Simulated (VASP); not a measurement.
All values below come from PBE GGA, VASP's PBE PAW potentials (set 64) (plane waves; VASP).

VASP input:

### KPOINTS
```
Automatic mesh
0
Gamma
5 4 1
0 0 0
```

**INCAR**
```
LDIPOL = .TRUE.
LORBIT = 11
GGA = PE   # PBE
NELMIN = 4
PREC = Normal
DIPOL = 0.5 0.5 0.5
ALGO = Normal   # blocked Davidson
IDIPOL = 3
LVHAR = .TRUE.
LCHARG = .FALSE.
EDIFF = 1E-6
LREAL = Auto
ISMEAR = 0   # Gaussian
LWAVE = .FALSE.
SIGMA = 0.05   # width (eV)
SYSTEM = CaF2(110) slab
ENCUT = 450   # plane-wave cut-off (eV)
NELM = 100   # most electronic steps
LASPH = .TRUE.
```

POSCAR:
```
CaF2(110) slab
1
    3.9035619896     0.0000000000     0.0000000000
    0.0000000000     5.5204703434     0.0000000000
    0.0000000000     0.0000000000    26.8768132858
Ca F
6 12
Direct
  0.0000000000   0.0000000000   0.3244837155
  0.5000000000   0.5000000000   0.3868997755
  0.0000000000   0.0000000000   0.4653930328
  0.5000000000   0.5000000000   0.5346069672
  0.0000000000   0.0000000000   0.6131002245
  0.5000000000   0.5000000000   0.6755162845
  0.5000000000   0.2368599374   0.3176011740
  0.0000000000   0.2512806124   0.3914345011
  0.0000000000   0.7487193876   0.3914345011
  0.5000000000   0.7631400626   0.3176011740
  0.5000000000   0.2503153377   0.4630731531
  0.0000000000   0.2496846623   0.5369268469
  1.0000000000   0.7503153377   0.5369268469
  0.5000000000   0.7496846623   0.4630731531
  0.5000000000   0.2487193876   0.6085654989
  0.0000000000   0.2631400626   0.6823988260
  0.0000000000   0.7368599374   0.6823988260
  0.5000000000   0.7512806124   0.6085654989
```

POTCAR, in this order: Ca_sv F (PBE.64 set). Program: vasp_std. Read from the step before: WAVECAR.

The resulting files:

### OSZICAR
```
       N       E                     dE             d eps       ncg     rms          rms(c)
DAV:   1    -0.102526822819E+03   -0.10253E+03   -0.20214E-05  1864   0.512E-02    0.562E-03
DAV:   2    -0.102526822982E+03   -0.16226E-06   -0.13512E-05  1906   0.159E-02    0.285E-03
DAV:   3    -0.102526822628E+03    0.35410E-06   -0.66212E-07  1152   0.674E-03    0.175E-03
DAV:   4    -0.102526822265E+03    0.36210E-06   -0.11147E-06  1152   0.105E-02
   1 F= -.10252682E+03 E0= -.10252682E+03  d E =-.178040E-19
```

OUTCAR:
```
------------------------ aborting loop because EDIFF is reached ----------------------------------------
  FORCE on cell =-STRESS in cart. coord.  units (eV):
  Direction    XX          YY          ZZ          XY          YZ          ZX
  --------------------------------------------------------------------------------------
  Total       -8.6999751     -2.3267415     -4.1857061      0.0000000      0.0000000      0.0000000
  in kB      -24.0665399     -6.4364112    -11.5788219      0.0000000      0.0000000      0.0000000
  external PRESSURE =     -14.0272576 kB  Pullay stress =       0.0000000 kB
  volume of cell :      579.18
      direct lattice vectors                 reciprocal lattice vectors
     3.903561990  0.000000000  0.000000000     0.256176283  0.000000000  0.000000000
     0.000000000  5.520470343  0.000000000     0.000000000  0.181143986  0.000000000
     0.000000000  0.000000000 26.876813286     0.000000000  0.000000000  0.037206792
 POSITION                                       TOTAL-FORCE (eV/Angst)
 -----------------------------------------------------------------------------------
      0.00000      0.00000      8.72109         0.000000      0.000000      0.025673
      1.95178      2.76024     10.39863         0.000000      0.000000      0.014243
      0.00000      0.00000     12.50828         0.000000      0.000000      0.002774
      1.95178      2.76024     14.36853         0.000000      0.000000     -0.002774
      0.00000      0.00000     16.47818         0.000000      0.000000     -0.014243
      1.95178      2.76024     18.15573         0.000000      0.000000     -0.025673
      1.95178      1.30758      8.53611         0.000000      0.011200      0.017175
      0.00000      1.38719     10.52051         0.000000     -0.006514      0.012318
      0.00000      4.13328     10.52051         0.000000      0.006514      0.012318
      1.95178      4.21289      8.53611         0.000000     -0.011200      0.017175
      1.95178      1.38186     12.44593         0.000000     -0.012284      0.004522
      0.00000      1.37838     14.43088         0.000000      0.012284     -0.004522
      0.00000      4.14209     14.43088         0.000000     -0.012284     -0.004522
      1.95178      4.13861     12.44593         0.000000      0.012284      0.004522
      1.95178      1.37305     16.35630         0.000000      0.006514     -0.012318
      0.00000      1.45266     18.34071         0.000000     -0.011200     -0.017175
      0.00000      4.06781     18.34071         0.000000      0.011200     -0.017175
      1.95178      4.14742     16.35630         0.000000     -0.006514     -0.012318
 -----------------------------------------------------------------------------------
    total drift:                               -0.000000      0.000000      0.000000
  FREE ENERGIE OF THE ION-ELECTRON SYSTEM (eV)
  ---------------------------------------------------
  free  energy   TOTEN  =      -102.5268222655 eV

  energy  without entropy=     -102.5268222655  energy(sigma->0) =     -102.52682227

 total charge

# of ion       s       p       d       tot
------------------------------------------
    1        2.020   5.860   0.220   8.100
    2        2.018   5.863   0.199   8.080
    3        2.018   5.865   0.202   8.085
    4        2.018   5.865   0.202   8.085
    5        2.018   5.863   0.199   8.080
    6        2.020   5.860   0.220   8.100
    7        1.746   4.369   0.000   6.115
    8        1.747   4.392   0.000   6.139
    9        1.747   4.392   0.000   6.139
   10        1.746   4.369   0.000   6.115
   11        1.746   4.386   0.000   6.132
   12        1.746   4.386   0.000   6.132
   13        1.746   4.386   0.000   6.132
   14        1.746   4.386   0.000   6.132
   15        1.747   4.392   0.000   6.139
   16        1.746   4.369   0.000   6.115
   17        1.746   4.369   0.000   6.115
   18        1.747   4.392   0.000   6.139
--------------------------------------------------
tot         33.072  87.765   1.241 122.077
```
(Selected blocks of OUTCAR.)

At this cut-off the stress carries a Pulay error, which pulls relaxed volumes low.

The cell is a thin slab with vacuum, built from CaF2 (fluorite): (110) face.
